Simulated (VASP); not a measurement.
Computed with PBEsol GGA, VASP's PBE PAW potentials (set 64) (plane waves; VASP).

Gaps are without spin-orbit coupling.

**Question.** Order these relaxed crystals by band gap, smallest first: MgTe, F-43m (216); Cd2SeS, P3m1 (156); PbI2, P-3m1 (164); CdTe, P3_121 (152).

**Answer.** CdTe, P3_121 (152) (0.11 eV), Cd2SeS, P3m1 (156) (0.67 eV), PbI2, P-3m1 (164) (2.13 eV), MgTe, F-43m (216) (2.34 eV)
